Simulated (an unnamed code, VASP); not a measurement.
# ZrTeSe: VASP beside the unnamed code, part 2 of 2

One calculation is typed for both programs; each brings its own data sets. How far apart do they land? The cell is taken from a series of runs on this material, whose earlier steps may have relaxed, scaled, displaced or heated it; both programs get it as it stands.

VASP 6.6.1 and the unnamed code.

So far: The starting structure; the unnamed code: zone-centre phonons, PBE.

## Step 3: VASP: zone-centre phonons, PBE

Level of this step: PBE; plane waves and PAW (Zr_sv, Se, Te) (VASP).

The same cell, functional, mesh and smearing now go to VASP, with its own data sets.

Lines of VASP's logs that name or quote its potential files are left out.

File INCAR:

```
SYSTEM = ZrTeSe
PREC = Accurate
ENCUT = 500
EDIFF = 1E-08
NELM = 120
ISMEAR = 1
SIGMA = 0.2
LREAL = .FALSE.
ALGO = Normal
GGA = PE
NBANDS = 18
LASPH = .TRUE.
LORBIT = 11
LWAVE = .FALSE.
LCHARG = .FALSE.
ISIF = 2
IBRION = 8
GGA_COMPAT = .FALSE.
NELMDL = -8
KPAR = 2
```

File POSCAR:

```
ZrTeSe
1.0
    3.8889826561      0.0000000000      0.0000000000
   -1.9444913281      3.3679577751      0.0000000000
    0.0000000000      0.0000000000     30.0000000000
Zr Se Te
1 1 1
Direct
    0.0000000000      0.0000000000      0.3367355021
    0.3333333333      0.6666666667      0.3860760934
    0.6666666667      0.3333333333      0.2738550712
```

File KPOINTS:

```
Automatic mesh
0
Gamma
12 12 1
0 0 0
```

Potentials, in the order of the species: Zr_sv, Se and Te (PBE family, release 64).

On the command line:

```sh
$ mpirun -np 2 vasp_std
```

Numbers of over 12 decimals in the logs are rounded to 6 here.

Log:

```text
[banner, memory and clock lines left out]
running    2 mpi-ranks, on    1 nodes
 distrk:  each k-point on    1 cores,    2 groups
 distr:  one band on    1 cores,    1 groups

 POSCAR found type information on POSCAR ZrSeTe
 POSCAR found :  3 types and       3 ions
 LDA part: xc-table for (Slater+PW92), standard interpolation
 POSCAR, INCAR and KPOINTS ok, starting setup
 FFT: planning ... GRIDC
 FFT: planning ... GRID_SOFT
 FFT: planning ... GRID
 WAVECAR not read
 entering main loop
       N       E                     dE             d eps       ncg     rms          rms(c)
DAV:   1     0.159568042161E+03    0.15957E+03   -0.93935E+03   876   0.916E+02
DAV:   2    -0.669122746702E+00   -0.16024E+03   -0.15704E+03   958   0.201E+02
DAV:   3    -0.188112382499E+02   -0.18142E+02   -0.18086E+02  1202   0.630E+01
DAV:   4    -0.199045460116E+02   -0.10933E+01   -0.10909E+01  1048   0.118E+01
DAV:   5    -0.199306519583E+02   -0.26106E-01   -0.26085E-01  1046   0.220E+00
DAV:   6    -0.199311247886E+02   -0.47283E-03   -0.47275E-03  1008   0.304E-01
DAV:   7    -0.199311362601E+02   -0.11471E-04   -0.11471E-04  1100   0.428E-02
DAV:   8    -0.199311366220E+02   -0.36189E-06   -0.36161E-06  1032   0.702E-03    0.122E+01
DAV:   9    -0.186173649436E+02    0.13138E+01   -0.57975E+00   752   0.120E+01    0.567E+00
DAV:  10    -0.185456607201E+02    0.71704E-01   -0.91246E-01   876   0.432E+00    0.228E+00
DAV:  11    -0.185296037410E+02    0.16057E-01   -0.14936E-01   926   0.197E+00    0.798E-01
DAV:  12    -0.185289458465E+02    0.65789E-03   -0.11678E-02  1016   0.690E-01    0.292E-01
DAV:  13    -0.185278609353E+02    0.10849E-02   -0.27578E-03  1000   0.349E-01    0.936E-02
DAV:  14    -0.185274911891E+02    0.36975E-03   -0.57906E-04   968   0.131E-01    0.547E-02
[...]
DAV:  24    -0.185278262815E+02   -0.49353E-05   -0.15557E-07   864   0.993E-04    0.309E-04
DAV:  25    -0.185278278159E+02   -0.15345E-05   -0.12983E-08   792   0.352E-04    0.232E-04
DAV:  26    -0.185278290865E+02   -0.12705E-05   -0.25571E-08   754   0.357E-04    0.980E-05
DAV:  27    -0.185278293187E+02   -0.23221E-06   -0.36452E-10   760   0.116E-04    0.678E-05
DAV:  28    -0.185278294353E+02   -0.11661E-06    0.62337E-10   640   0.656E-05    0.316E-05
DAV:  29    -0.185278294696E+02   -0.34332E-07    0.91642E-10   614   0.415E-05    0.162E-05
DAV:  30    -0.185278294799E+02   -0.10340E-07    0.10327E-09   588   0.198E-05    0.362E-06
DAV:  31    -0.185278294836E+02   -0.36941E-08    0.10806E-09   520   0.109E-05
   1 F= -.18527829E+02 E0= -.18528120E+02  d E =0.872423E-03
 Linear response reoptimize wavefunctions to high precision
DAV:   1    -0.185278294842E+02   -0.52114E-09    0.10806E-09   556   0.422E-06
DAV:   2    -0.185278294842E+02   -0.18190E-10    0.10833E-09   466   0.170E-06
DAV:   3    -0.185278294841E+02    0.58208E-10    0.10823E-09   432   0.934E-07
 Linear response DOF=           6
 Linear response progress:
  Degree of freedom:   1/  6
       N       E                     dE             d eps       ncg     rms          rms(c)
RMM:   1    -0.717090647809E+00   -0.71709E+00    0.32746E+00  2761   0.154E+01
RMM:   2    -0.665902660536E+00    0.51188E-01   -0.26338E-01  4346   0.312E+00    0.207E-01
RMM:   3    -0.668191254830E+00   -0.22886E-02   -0.39491E-02  4983   0.958E-01    0.846E-02
RMM:   4    -0.670660868014E+00   -0.24696E-02   -0.69568E-03  6565   0.320E-01    0.532E-02
RMM:   5    -0.671139290710E+00   -0.47842E-03   -0.92409E-04  6620   0.114E-01    0.219E-02
RMM:   6    -0.671111469600E+00    0.27821E-04   -0.12931E-04  6909   0.533E-02    0.283E-03
RMM:   7    -0.671087246951E+00    0.24223E-04   -0.43437E-05  7099   0.279E-02    0.171E-03
RMM:   8    -0.671082286229E+00    0.49607E-05   -0.20853E-05  7270   0.173E-02    0.836E-04
RMM:   9    -0.671092252346E+00   -0.99661E-05   -0.12366E-05  7326   0.117E-02    0.348E-04
RMM:  10    -0.671094778145E+00   -0.25258E-05   -0.82496E-06  7331   0.807E-03    0.204E-04
RMM:  11    -0.671095667594E+00   -0.88945E-06   -0.64073E-06  7410   0.615E-03    0.241E-04
RMM:  12    -0.671095094477E+00    0.57312E-06   -0.52919E-06  7260   0.486E-03    0.314E-04
[...]
RMM:  19    -0.671100660054E+00   -0.11629E-05   -0.11590E-06  6358   0.156E-03    0.203E-04
RMM:  20    -0.671100860641E+00   -0.20059E-06   -0.86752E-07  6999   0.134E-03    0.216E-04
RMM:  21    -0.671101023546E+00   -0.16291E-06   -0.80773E-07  7005   0.117E-03    0.227E-04
 first order change of Fermi-energy  -0.45325E-03
 force on displaced ion       1 direction 1 :  -3.405  -0.000  -0.000
 Linear response progress:
  Degree of freedom:   2/  6
       N       E                     dE             d eps       ncg     rms          rms(c)
RMM:   1    -0.844296926417E+00   -0.84430E+00    0.37823E+00   741   0.160E+01
RMM:   2    -0.792237470650E+00    0.52059E-01   -0.24754E-01  1077   0.301E+00    0.226E-01
RMM:   3    -0.794372616123E+00   -0.21351E-02   -0.45175E-02  1263   0.943E-01    0.103E-01
RMM:   4    -0.797683630515E+00   -0.33110E-02   -0.10415E-02  1598   0.309E-01    0.784E-02
RMM:   5    -0.798022411625E+00   -0.33878E-03   -0.26363E-04  1652   0.767E-02    0.465E-02
RMM:   6    -0.798116767233E+00   -0.94356E-04   -0.91449E-05  1479   0.540E-02    0.128E-02
[...]
RMM:   9    -0.814510903311E-01   -0.22792E-05    0.46034E-06  6811   0.173E-03    0.209E-04
RMM:  10    -0.814507861569E-01    0.30417E-06   -0.15021E-06  7095   0.908E-04    0.579E-05
RMM:  11    -0.814507733121E-01    0.12845E-07    0.14734E-06  7052   0.497E-04    0.356E-05
RMM:  12    -0.814507975098E-01   -0.24198E-07   -0.66764E-07  7097   0.280E-04    0.262E-05
RMM:  13    -0.814507805601E-01    0.16950E-07    0.44858E-07  7049   0.159E-04    0.121E-05
RMM:  14    -0.814508037664E-01   -0.23206E-07   -0.26093E-07  7112   0.945E-05    0.962E-06
RMM:  15    -0.814508314751E-01   -0.27709E-07    0.14837E-07  6947   0.584E-05    0.823E-06
RMM:  16    -0.814508095361E-01    0.21939E-07   -0.69306E-08  6660   0.390E-05    0.516E-06
RMM:  17    -0.814508181273E-01   -0.85911E-08    0.32479E-08  7078   0.252E-05    0.287E-06
 first order change of Fermi-energy   0.20117E-03
 force on displaced ion       2 direction 1 :  -4.061   0.001   0.001
 Linear response progress:
  Degree of freedom:   4/  6
       N       E                     dE             d eps       ncg     rms          rms(c)
RMM:   1    -0.120679295295E+00   -0.12068E+00    0.38821E-03  1684   0.123E+00
RMM:   2    -0.113678577135E+00    0.70007E-02   -0.65226E-03  1317   0.366E-01    0.155E-01
RMM:   3    -0.113678988696E+00   -0.41156E-06   -0.74983E-04  1256   0.137E-01    0.109E-01
RMM:   4    -0.113787945623E+00   -0.10896E-03   -0.22859E-04  1431   0.657E-02    0.374E-02
RMM:   5    -0.113836361466E+00   -0.48416E-04   -0.80665E-05  1484   0.363E-02    0.995E-03
RMM:   6    -0.113820898479E+00    0.15463E-04   -0.23056E-05  1589   0.172E-02    0.504E-03
RMM:   7    -0.113803907336E+00    0.16991E-04   -0.99637E-06  1586   0.929E-03    0.135E-03
RMM:   8    -0.113803280490E+00    0.62685E-06    0.66069E-06  1669   0.443E-03    0.586E-04
RMM:   9    -0.113802825871E+00    0.45462E-06    0.32220E-06  1669   0.238E-03    0.250E-04
RMM:  10    -0.113802686721E+00    0.13915E-06    0.45534E-06  1657   0.126E-03    0.136E-04
RMM:  11    -0.113801694169E+00    0.99255E-06    0.14093E-06  1608   0.797E-04    0.105E-04
RMM:  12    -0.113801417095E+00    0.27707E-06    0.16751E-06  1650   0.463E-04    0.584E-05
RMM:  13    -0.113801127600E+00    0.28949E-06   -0.10475E-07  1564   0.325E-04    0.289E-05
RMM:  14    -0.113801138395E+00   -0.10794E-07    0.60271E-07  1651   0.179E-04    0.138E-05
RMM:  15    -0.113801162824E+00   -0.24430E-07    0.25131E-07  1700   0.101E-04    0.136E-05
RMM:  16    -0.113801158035E+00    0.47896E-08    0.30250E-07  1660   0.585E-05    0.646E-06
RMM:  17    -0.113801183990E+00   -0.25955E-07    0.62168E-08  1538   0.467E-05    0.286E-06
RMM:  18    -0.113801193224E+00   -0.92347E-08    0.72163E-08  1573   0.326E-05    0.188E-06
 first order change of Fermi-energy  -0.11400E+01
 force on displaced ion       2 direction 3 :   0.000  -0.000  -7.283
 Linear response progress:
  Degree of freedom:   5/  6
       N       E                     dE             d eps       ncg     rms          rms(c)
RMM:   1    -0.460353636782E-01   -0.46035E-01   -0.94702E-03  6609   0.816E-01
RMM:   2    -0.428800312450E-01    0.31553E-02   -0.59577E-03  5463   0.287E-01    0.665E-02
RMM:   3    -0.430127155173E-01   -0.13268E-03   -0.56667E-04  5612   0.947E-02    0.442E-02
RMM:   4    -0.431073591465E-01   -0.94644E-04   -0.14805E-04  6050   0.401E-02    0.295E-02
RMM:   5    -0.432652255669E-01   -0.15787E-03   -0.43730E-05  5503   0.304E-02    0.415E-03
RMM:   6    -0.432617216853E-01    0.35039E-05   -0.11579E-05  6243   0.111E-02    0.273E-03
RMM:   7    -0.432629663909E-01   -0.12447E-05   -0.53566E-06  6619   0.543E-03    0.826E-04
RMM:   8    -0.432610613898E-01    0.19050E-05   -0.11986E-06  6794   0.246E-03    0.383E-04
RMM:   9    -0.432622156405E-01   -0.11543E-05   -0.23555E-06  6818   0.136E-03    0.207E-04
RMM:  10    -0.432623742511E-01   -0.15861E-06    0.14894E-06  6996   0.722E-04    0.130E-04
RMM:  11    -0.432626771504E-01   -0.30290E-06   -0.79169E-07  6740   0.434E-04    0.257E-05
RMM:  12    -0.432626637099E-01    0.13440E-07    0.50584E-07  6936   0.247E-04    0.347E-05
RMM:  13    -0.432627037412E-01   -0.40031E-07   -0.29121E-07  7049   0.145E-04    0.238E-05
RMM:  14    -0.432627282480E-01   -0.24507E-07    0.14325E-07  7122   0.873E-05    0.170E-05
RMM:  15    -0.432627700263E-01   -0.41778E-07   -0.11199E-07  6548   0.571E-05    0.161E-06
RMM:  16    -0.432627702327E-01   -0.20642E-09    0.51907E-08  7043   0.354E-05    0.382E-06
 first order change of Fermi-energy   0.25547E-03
 force on displaced ion       3 direction 1 :  -2.437   0.000  -0.001
 Linear response progress:
  Degree of freedom:   6/  6
       N       E                     dE             d eps       ncg     rms          rms(c)
RMM:   1    -0.819287830320E-01   -0.81929E-01    0.18835E-03  1726   0.849E-01
RMM:   2    -0.776633377572E-01    0.42654E-02   -0.61905E-03  1405   0.302E-01    0.130E-01
RMM:   3    -0.776263339821E-01    0.37004E-04   -0.51313E-04  1380   0.106E-01    0.899E-02
RMM:   4    -0.776735164029E-01   -0.47182E-04   -0.18288E-04  1481   0.506E-02    0.582E-02
RMM:   5    -0.777070397132E-01   -0.33523E-04   -0.58026E-05  1485   0.313E-02    0.270E-02
RMM:   6    -0.777306714685E-01   -0.23632E-04   -0.27765E-05  1446   0.220E-02    0.650E-03
RMM:   7    -0.777297816478E-01    0.88982E-06   -0.16868E-05  1610   0.108E-02    0.250E-03
RMM:   8    -0.777283009295E-01    0.14807E-05   -0.73039E-06  1656   0.504E-03    0.165E-03
RMM:   9    -0.777287076518E-01   -0.40672E-06   -0.63308E-06  1648   0.259E-03    0.111E-03
RMM:  10    -0.777293978654E-01   -0.69021E-06    0.23651E-07  1563   0.205E-03    0.485E-04
RMM:  11    -0.777294973892E-01   -0.99524E-07   -0.23968E-06  1689   0.852E-04    0.134E-04
RMM:  12    -0.777297724347E-01   -0.27505E-06    0.14428E-07  1707   0.457E-04    0.721E-05
RMM:  13    -0.777303740038E-01   -0.60157E-06   -0.57674E-07  1595   0.297E-04    0.409E-05
RMM:  14    -0.777306316389E-01   -0.25764E-06   -0.81230E-08  1612   0.204E-04    0.730E-05
RMM:  15    -0.777309617774E-01   -0.33014E-06   -0.47435E-07  1494   0.191E-04    0.340E-05
RMM:  16    -0.777309991303E-01   -0.37353E-07   -0.37434E-07  1612   0.842E-05    0.150E-05
RMM:  17    -0.777310225550E-01   -0.23425E-07   -0.18724E-07  1687   0.485E-05    0.620E-06
RMM:  18    -0.777310188556E-01    0.36994E-08   -0.30166E-08  1562   0.318E-05    0.564E-06
 first order change of Fermi-energy  -0.46129E+00
 force on displaced ion       3 direction 3 :   0.000  -0.000  -7.760
 Linear response finished
```

From OUTCAR (step 3):

```text
ion  position               nearest neighbor table
   1  0.000  0.000  0.337-   2 2.69   2 2.69   2 2.69   3 2.93   3 2.93   3 2.93
   2  0.333  0.667  0.386-   1 2.69   1 2.69   1 2.69
   3  0.667  0.333  0.274-   1 2.93   1 2.93   1 2.93

  LATTYP: Found a hexagonal cell.
 ALAT       =     3.8889826561
 C/A-ratio  =     7.7140997152

 Subroutine GETGRP returns: Found  6 space group operations
 (whereof  6 operations were pure point group operations)

The static configuration has the point symmetry C_3v.

 Found     19 irreducible k-points:

   k-points           NKPTS =     19   k-points in BZ     NKDIM =     19   number of bands    NBANDS=     18

   dimension x,y,z NGX =    28 NGY =   28 NGZ =  224
   dimension x,y,z NGXF=    56 NGYF=   56 NGZF=  448

   ENCUT  =  500.0 eV  36.75 Ry    6.06 a.u.   7.09  7.09 54.70*2*pi/ulx,y,z

   NELECT =      24.0000    total number of electrons

 k-points in reciprocal lattice and weights: Automatic mesh
   0.00000000  0.00000000  0.00000000       0.007
   0.08333333 -0.00000000  0.00000000       0.042
   0.16666667 -0.00000000  0.00000000       0.042
   0.25000000 -0.00000000  0.00000000       0.042
   0.33333333 -0.00000000  0.00000000       0.042
   0.41666667  0.00000000  0.00000000       0.042
   0.50000000 -0.00000000  0.00000000       0.021
   0.08333333  0.08333333  0.00000000       0.042
   0.16666667  0.08333333  0.00000000       0.083
[...]
0.33333333  0.25000000  0.00000000       0.083
   0.33333333  0.33333333  0.00000000       0.014

 average (electrostatic) potential at core
       1 -87.4336       2 -60.8352       3 -96.5432

  Total        0.0247742      0.0247742      0.0375350     -0.0000000      0.0000000      0.0000000
  in kB        0.1010152      0.1010152      0.1530463     -0.0000000      0.0000000      0.0000000
  external PRESSURE =       0.1183589 kB  Pullay stress =       0.0000000 kB

  energy-cutoff  :      500.00
  volume of cell :      392.94
      direct lattice vectors                 reciprocal lattice vectors
     3.888982656  0.000000000  0.000000000     0.257136657  0.148457918  0.000000000
    -1.944491328  3.367957775  0.000000000     0.000000000  0.296915836  0.000000000
     0.000000000  0.000000000 30.000000000     0.000000000  0.000000000  0.033333333

 POSITION                                       TOTAL-FORCE (eV/Angst)
 -----------------------------------------------------------------------------------
      0.00000      0.00000     10.10207        -0.000000      0.000000     -0.002277
     -0.00000      2.24531     11.58228         0.000000     -0.000000      0.015282
      1.94449      1.12265      8.21565        -0.000000      0.000000     -0.013004
 -----------------------------------------------------------------------------------
    total drift:                               -0.000000      0.000000      0.000030

 Eigenvectors and eigenvalues of the dynamical matrix
 ----------------------------------------------------

   1 f  =    7.084706 THz    44.514524 2PiTHz  236.320371 cm-1    29.299979 meV
             X         Y         Z           dx          dy          dz
      0.000000  0.000000 10.102065    -0.000000   -0.000000    0.816856
     -0.000000  2.245305 11.582283    -0.000000   -0.000000   -0.488999
      1.944491  1.122653  8.215652     0.000000    0.000000   -0.305983

   2 f  =    4.611677 THz    28.976020 2PiTHz  153.828983 cm-1    19.072355 meV
             X         Y         Z           dx          dy          dz
      0.000000  0.000000 10.102065    -0.000000   -0.000000   -0.162509
     -0.000000  2.245305 11.582283    -0.000000   -0.000000   -0.704043
      1.944491  1.122653  8.215652     0.000000    0.000000    0.691314

   3 f  =    4.303572 THz    27.040140 2PiTHz  143.551708 cm-1    17.798135 meV
             X         Y         Z           dx          dy          dz
      0.000000  0.000000 10.102065     0.253114   -0.529258   -0.000000
     -0.000000  2.245305 11.582283    -0.344593    0.720539   -0.000000
      1.944491  1.122653  8.215652     0.057720   -0.120692   -0.000000

   4 f  =    4.303572 THz    27.040140 2PiTHz  143.551708 cm-1    17.798135 meV
             X         Y         Z           dx          dy          dz
      0.000000  0.000000 10.102065    -0.529258   -0.253114    0.000000
     -0.000000  2.245305 11.582283     0.720539    0.344593   -0.000000
      1.944491  1.122653  8.215652    -0.120692   -0.057720    0.000000

   5 f  =    2.799718 THz    17.591145 2PiTHz   93.388530 cm-1    11.578697 meV
             X         Y         Z           dx          dy          dz
      0.000000  0.000000 10.102065    -0.255449    0.534156   -0.000000
     -0.000000  2.245305 11.582283    -0.133890    0.279970   -0.000000
      1.944491  1.122653  8.215652     0.320864   -0.670940   -0.000000

   6 f  =    2.799718 THz    17.591145 2PiTHz   93.388530 cm-1    11.578697 meV
             X         Y         Z           dx          dy          dz
      0.000000  0.000000 10.102065     0.534156    0.255449   -0.000000
     -0.000000  2.245305 11.582283     0.279970    0.133890   -0.000000
      1.944491  1.122653  8.215652    -0.670940   -0.320864   -0.000000

   7 f/i=    0.000258 THz     0.001620 2PiTHz    0.008603 cm-1     0.001067 meV
             X         Y         Z           dx          dy          dz
      0.000000  0.000000 10.102065    -0.000000    0.000000    0.553477
     -0.000000  2.245305 11.582283    -0.000000    0.000000    0.514979
      1.944491  1.122653  8.215652    -0.000000    0.000000    0.654568

   8 f/i=    0.004737 THz     0.029765 2PiTHz    0.158020 cm-1     0.019592 meV
             X         Y         Z           dx          dy          dz
      0.000000  0.000000 10.102065     0.463482    0.300710   -0.000000
     -0.000000  2.245305 11.582283     0.432477    0.280594   -0.000000
      1.944491  1.122653  8.215652     0.549456    0.356491   -0.000000

   9 f/i=    0.004737 THz     0.029765 2PiTHz    0.158020 cm-1     0.019592 meV
             X         Y         Z           dx          dy          dz
      0.000000  0.000000 10.102065    -0.300710    0.463482   -0.000000
     -0.000000  2.245305 11.582283    -0.280594    0.432477   -0.000000
      1.944491  1.122653  8.215652    -0.356491    0.549456   -0.000000

 ELASTIC MODULI CONTR FROM IONIC RELAXATION (kBar)
 Direction    XX          YY          ZZ          XY          YZ          ZX
 --------------------------------------------------------------------------------
 XX         -81.8991    -48.4762   -113.2238      0.0000     41.3936     -0.0000
 YY         -48.4762    -81.8991   -113.2238      0.0000    -41.3936      0.0000
 ZZ        -113.2238   -113.2238   -203.8631      0.0000      0.0000     -0.0000
 XY           0.0000      0.0000      0.0000    -16.7114      0.0000     37.0553
 YZ          41.3936    -41.3936      0.0000      0.0000   -114.9706      0.0000
 ZX          -0.0000      0.0000     -0.0000     37.0553      0.0000    -88.3088
 --------------------------------------------------------------------------------
```

## Step 4: Comparison

Known differences besides the potentials themselves: the unnamed code cuts the interaction across the vacuum, VASP repeats the sheet without a dipole correction; the data sets hold 44 valence electrons in the unnamed code (on its PAW soft_1 files) and 24 in VASP; the cutoff is 420 eV in the unnamed code and 500 eV in VASP. Total energies have different zeros and are not compared.

The two programs side by side:

| quantity | unnamed code | VASP | difference |
| --- | --- | --- | --- |
| optical mode 1 to 2 (cm⁻¹) | 93.2 | 93.4 | -0.15 % |
| optical mode 3 to 4 (cm⁻¹) | 142.8 | 143.6 | -0.52 % |
| optical mode 5 (cm⁻¹) | 153.7 | 153.8 | -0.10 % |
| optical mode 6 (cm⁻¹) | 236.3 | 236.3 | -0.01 % |

Modes are paired by rising frequency, not by their patterns, so a pair may set unlike modes beside each other; they are those without the splitting of longitudinal modes. Where the cell holds vacuum, a pressure given here is an average over it and none of the material.

## Step 5: Outcome

```yaml
r_m_s_difference_of_the_optical_zone_centre_modes_each_program_s_sorted_by_frequency_zone_centre_phonons_pbe: 0.44 cm⁻¹
difference_in_optical_mode_3_to_4_zone_centre_phonons_pbe: -0.5 %
```

The r.m.s. difference of the optical zone-centre modes, each program's sorted by frequency is 0.44 cm⁻¹ (zone-centre phonons, PBE). The data sets hold unlike numbers of valence electrons (44 in the unnamed code and 24 in VASP), so part of the differences may come from the potentials. Among the rows given in per cent, the largest difference of the zone-centre phonons, PBE pair is in optical mode 3 to 4, -0.5 %. VASP runs on this material, other cells and data sets included, that failed, so that no pair exists: zone-centre phonons, PBE (timeout). How closely two codes agree says nothing of how well the functional describes the real material.

[Lines on the potential files, build, host, timing and source positions are cut from VASP's logs without a mark.]

[Logs are printed without paths, hosts, clocks, repeated set-up lines and the standing remarks that a program may print on its own settings, such as how far it seeks lower states.]

[Hosts, paths, dates, database ids (printed as entryN), source tags and the programs' standing remarks are cut or masked in the printed files.]

[VASP runs that did not converge can be left out without a line of their own.]
